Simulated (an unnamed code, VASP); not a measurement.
B3C2 in VASP and in the unnamed code

INCAR

```
PREC = Accurate ; ENCUT = 600
EDIFF = 1E-6 ; ISMEAR = 0
SIGMA = 0.1 ; LREAL = False
LASPH = True ; NELM = 60
ALGO = Normal ; ISIF = 3
LWAVE = False ; LCHARG = False
GGA = PE ; IBRION = 2
NSW = 90 ; EDIFFG = -0.04
```

The input KPOINTS:

```
regular mesh
0
Gamma
  6 6 6
```

The input POSCAR:

```
B3C2
1.0
    3.7362222000      0.0000000000      0.0000000000
    0.0000000000      3.7362222000      0.0000000000
    0.0000000000      0.0000000000      3.7362222000
B C
3 2
Direct
    0.5000000000      0.0000000000      0.0000000000
    0.0000000000      0.5000000000      0.0000000000
    0.0000000000      0.0000000000      0.5000000000
    0.0000000000      0.0000000000      0.0000000000
    0.5000000000      0.5000000000      0.5000000000
```

Input for the unnamed code:

```yaml
crystal:
  lattice:
    - [3.7362222, 0.0, 0.0]
    - [0.0, 3.7362222, 0.0]
    - [0.0, 0.0, 3.7362222]
  atoms:
    - { symbol: B, position: [0.5, 0.0, 0.0] }
    - { symbol: B, position: [0.0, 0.5, 0.0] }
    - { symbol: B, position: [0.0, 0.0, 0.5] }
    - { symbol: C, position: [0.0, 0.0, 0.0] }
    - { symbol: C, position: [0.5, 0.5, 0.5] }
basis:
  ecutwfc: 420
kpoints:
  mp_grid: { grid: [6, 6, 6] }
hamiltonian:
  xc: pbe
scf:
  occupations: { method: gaussian, width: 0.1 }
  lower_state_search: "off"
output:
  forces: true
  stress: true
  eigenvalues: true
relax:
  adjacent_minimum: "off"
  f_tol: 0.04
  max_steps: 70
  cell: { stress_tol: 0.4 }
```

Alike in both runs: task relaxation of cell and atoms; functional PBE; k mesh 6 × 6 × 6; occupations gaussian, width 0.1 eV; no spin polarisation.

|  | VASP | unnamed code |
| --- | --- | --- |
| version | VASP 6.6.1 | unnamed code |
| potentials or method | VASP PAW PBE potentials, release 64 (B, C) | scalar-relativistic, plane waves, PAW |
| plane-wave cutoff (eV) | 600 | 420 |
| valence electrons in the cell | 17 | 17 |

```csv
,VASP,unnamed code,unnamed code less VASP
"gap on the k mesh at the Fermi level, each at its own relaxed structure (eV)",none,none,-
relaxed volume (Å³/atom),6.99,6.99,+0.002
relaxed cell length with the largest relative difference (Å),3.270,3.270,+0.0003
energy change over the relaxation (meV/atom),-567,-564,+2.6
```

A gap of «none» marks a metal or a gap that the smearing closes.

Caveats: the volume moved by over 15 % (VASP).

Run times:

|  | VASP | unnamed code |
| --- | --- | --- |
| wall time | not given | 17 s |
| run on | 1 core | 1 thread |
| processor | Intel Xeon Platinum 8124M (Skylake/Cascade Lake) | Intel Xeon at 2.5 GHz (Skylake/Cascade Lake) |
| launch command | `mpirun -np 1 vasp_std > vasp.out` | `dft run input.yaml --threads 1 --pin off --max-ram 2560MiB --backend cpu --events-out ev --progress --plain --runs-dir out` |

Each time is that of a single run on a shared host, so it is rough. The unnamed code's time covers its whole relaxation, of 7 steps. The unnamed code was a development build. These times show the scale of the cost.
